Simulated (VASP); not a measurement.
Computed with LDA (Ceperley-Alder, Perdew-Zunger), VASP's LDA PAW potentials (set 64) (plane waves; VASP).

Input for VASP

**INCAR**
```
SYSTEM = V3Si
PREC = Accurate; ENCUT = 500; LREAL = .FALSE.
LASPH = .TRUE.
EDIFF = 1E-6; NELM = 100; ALGO = Normal
LMAXMIX = 4
ISMEAR = 1; SIGMA = 0.1
IBRION = 2; NSW = 40; ISIF = 3
EDIFFG = -0.02; PSTRESS = 50
LWAVE = .FALSE.; LCHARG = .FALSE.
```

File POSCAR:
```
V3Si
1.0
  4.5773591914   0.0000000000   0.0000000000
  0.0000000000   4.5773591914   0.0000000000
  0.0000000000   0.0000000000   4.5773591914
V Si
6 2
Cart
  1.1443397979   0.0000000000   2.2886795957
  2.2886795957   1.1443397979   0.0000000000
  2.2886795957   3.4330193936   0.0000000000
  3.4330193936   0.0000000000   2.2886795957
  0.0000000000   2.2886795957   3.4330193936
  0.0000000000   2.2886795957   1.1443397979
  2.2886795957   2.2886795957   2.2886795957
  0.0000000000   0.0000000000   0.0000000000
```

KPOINTS:
```
Automatic mesh
0
Gamma
7 7 7
0 0 0
```

POTCAR, in this order: V_sv Si (LDA.64 set). Program: vasp_std.

What VASP printed:

OSZICAR:
```
       N       E                     dE             d eps       ncg     rms          rms(c)
DAV:   1     0.134566402807E+04    0.13457E+04   -0.48913E+04  2064   0.187E+03
DAV:   2     0.486339094365E+01   -0.13408E+04   -0.13207E+04  2040   0.647E+02
DAV:   3    -0.823141502657E+02   -0.87178E+02   -0.84897E+02  2611   0.175E+02
DAV:   4    -0.849160507655E+02   -0.26019E+01   -0.25528E+01  2600   0.290E+01
DAV:   5    -0.849655163607E+02   -0.49466E-01   -0.49246E-01  2501   0.381E+00    0.572E+01
DAV:   6    -0.761224779513E+02    0.88430E+01   -0.68596E+01  2365   0.503E+01    0.805E+00
DAV:   7    -0.757689780339E+02    0.35350E+00   -0.30029E+00  2401   0.113E+01    0.761E+00
DAV:   8    -0.756712151103E+02    0.97763E-01   -0.34717E-01  2374   0.222E+00    0.620E-01
DAV:   9    -0.756678278260E+02    0.33873E-02   -0.16818E-02  2608   0.582E-01    0.478E-01
DAV:  10    -0.756670126983E+02    0.81513E-03   -0.27170E-03  2414   0.357E-01    0.146E-01
DAV:  11    -0.756670239431E+02   -0.11245E-04   -0.14317E-04  2720   0.690E-02    0.431E-02
DAV:  12    -0.756670221811E+02    0.17620E-05   -0.44512E-06  1949   0.151E-02    0.195E-02
DAV:  13    -0.756670224840E+02   -0.30293E-06   -0.44650E-07  1504   0.400E-03
   1 F= -.72674038E+02 E0= -.72672106E+02  d E =-.726740E+02
```

### OUTCAR
```
------------------------ aborting loop because EDIFF is reached ----------------------------------------
  FORCE on cell =-STRESS in cart. coord.  units (eV):
  Direction    XX          YY          ZZ          XY          YZ          ZX
  --------------------------------------------------------------------------------------
  Total        2.9307670      2.9307670      2.9307670      0.0000000     -0.0000000     -0.0000000
  in kB       48.9606185     48.9606185     48.9606185      0.0000000     -0.0000000     -0.0000000
  external PRESSURE =      -1.0393815 kB  Pullay stress =      50.0000000 kB
  volume of cell :       95.91
      direct lattice vectors                 reciprocal lattice vectors
     4.577359191  0.000000000  0.000000000     0.218466578  0.000000000  0.000000000
     0.000000000  4.577359191  0.000000000     0.000000000  0.218466578  0.000000000
     0.000000000  0.000000000  4.577359191     0.000000000  0.000000000  0.218466578
  FREE ENERGIE OF THE ION-ELECTRON SYSTEM (eV)
  ---------------------------------------------------
  free  energy   TOTEN  =       -75.6670224840 eV

  energy  without entropy=      -75.6612240146  energy(sigma->0) =      -75.66508966
  enthalpy is  TOTEN    =       -72.6740384355 eV   P V=        2.9929840485

 reached required accuracy - stopping structural energy minimisation
```
(Selected blocks of OUTCAR.)

### OUTCAR
```
 val. band max:       11.1718484442   @ k =   0.0000   0.0000   0.0000

 cond. band min:      11.1779944120   @ k =   0.4286   0.4286   0.1429


 Fermi energy:        11.1769784930

 k-point     1 :       0.0000    0.0000    0.0000
  band No.  band energies     occupation
      1     -51.7484      2.00000
      2     -51.6335      2.00000
      3     -51.6335      2.00000
      4     -51.3406      2.00000
      5     -51.3406      2.00000
      6     -51.3406      2.00000
      7     -26.8798      2.00000
      8     -26.8798      2.00000
      9     -26.7161      2.00000
     10     -26.1112      2.00000
     11     -26.1112      2.00000
     12     -26.1112      2.00000
     13     -25.7234      2.00000
     14     -25.7234      2.00000
     15     -25.7234      2.00000
     16     -25.6980      2.00000
     17     -25.6980      2.00000
     18     -25.6980      2.00000
     19     -25.6017      2.00000
     20     -25.6017      2.00000
     21     -25.6017      2.00000
     22     -25.0661      2.00000
     23     -25.0661      2.00000
     24     -25.0661      2.00000
     25       1.0235      2.00000
     26       3.3614      2.00000
     27       7.4035      2.00000
     28       7.4035      2.00000
     29       7.4035      2.00000
     30       7.8533      2.00000
     31       7.8533      2.00000
     32       7.8533      2.00000
     33       8.4903      2.00000
     34       8.4903      2.00000
     35       9.1884      2.00000
     36       9.1884      2.00000
     37       9.1884      2.00000
     38       9.2504      2.00000
     39      10.1236      2.00000
     40      10.5259      2.00000
     41      10.5259      2.00000
     42      10.5259      2.00000
     43      11.1718      1.08671
     44      11.1718      1.08670
     45      13.3698      0.00000
     46      13.3698      0.00000
     47      13.3698      0.00000
     48      14.1516      0.00000
     49      14.1944      0.00000
     50      14.3959      0.00000
     51      14.4297      0.00000
...
```

The compound is V3Si in the A15 structure. It was relaxed first under an external pressure of 5 GPa. The run is not spin-polarised, so no magnetic state was tried.
